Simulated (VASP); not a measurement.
VASP runs on TiPt3 (space group Pm-3m) share one base input (PBE GGA, plane waves, VASP's PBE PAW potentials (set 64)) and change the settings named in each case.

KPOINTS:
```
K-points
0
gamma
7 7 7
0 0 0
```

File POSCAR:
```
TiPt3
1.0
  3.8739040000   0.0000000000   0.0000000000
  0.0000000000   3.8739040000   0.0000000000
  0.0000000000   0.0000000000   3.8739040000
Ti Pt
1 3
Cartesian
  0.0000000000   0.0000000000   0.0000000000
  1.9369520000   1.9369520000   0.0000000000
  0.0000000000   1.9369520000   1.9369520000
  1.9369520000   0.0000000000   1.9369520000
```

**INCAR**
```
! general
SYSTEM  = TiPt3
PREC    = Accurate
ENCUT   = 300
LREAL   = F
LASPH   = T

! electronic loop
EDIFF   = 1E-6
NELM    = 100
ALGO    = Normal
LMAXMIX = 6

! smearing
ISMEAR  = 0
SIGMA   = 0.272

! functional
GGA     = PE

! ions
ISIF    = 2

! output
LWAVE   = F
LCHARG  = F
```

POTCAR, in this order: Ti_sv Pt (PBE.64 set). Program: vasp_std.

```json
[
 {"change": "base run", "E(σ→0) (eV/atom)": "-7.3481", "pressure (GPa)": "14.52", "−TS (eV)": "-0.0653"},
 {"change": "GGA = PS", "E(σ→0) (eV/atom)": "-8.1855", "pressure (GPa)": "___", "−TS (eV)": "___"},
 {"change": "GGA_COMPAT = .FALSE., LNONCOLLINEAR = .TRUE., LSORBIT = .TRUE., MAGMOM = 0.0 0.0 0.0 0.0 0.0 0.0 0.0 0.0 0.0 0.0 0.0 0.0, program vasp_ncl", "E(σ→0) (eV/atom)": "-7.6172", "pressure (GPa)": "___", "−TS (eV)": "___"},
 {"change": "KPOINTS 2×2×2 Γ-centred mesh", "E(σ→0) (eV/atom)": "-7.1266", "pressure (GPa)": "15.94", "−TS (eV)": "-0.2442"}
]
```

### Question
Fill in the missing entries.

### Answer

- GGA_COMPAT = .FALSE., LNONCOLLINEAR = .TRUE., LSORBIT = .TRUE., MAGMOM = 0.0 0.0 0.0 0.0 0.0 0.0 0.0 0.0 0.0 0.0 0.0 0.0, program vasp_ncl, pressure (GPa): 14.38
- GGA_COMPAT = .FALSE., LNONCOLLINEAR = .TRUE., LSORBIT = .TRUE., MAGMOM = 0.0 0.0 0.0 0.0 0.0 0.0 0.0 0.0 0.0 0.0 0.0 0.0, program vasp_ncl, −TS (eV): -0.0606
- GGA = PS, pressure (GPa): 4.72
- GGA = PS, −TS (eV): -0.0646

Energies of different potentials or functionals have different zeros.  Unless said otherwise, spin-orbit coupling is left out, though it shifts the bands of the heavy elements here. At 300 eV the pressure can carry a Pulay error.

Left out are runs that ran out of time, are held back, or changed the cell or the kind of run, fixed moments of cells without a moment, rows past the twelfth, gaps on odd meshes, pressures of charged cells and columns that move by less than the noise.

The structure comes from a computed database's TiPt3 entry; how it stands against other phases isn't given here. The cell was not relaxed at this level, its lattice was scaled by up to 2.5 %.
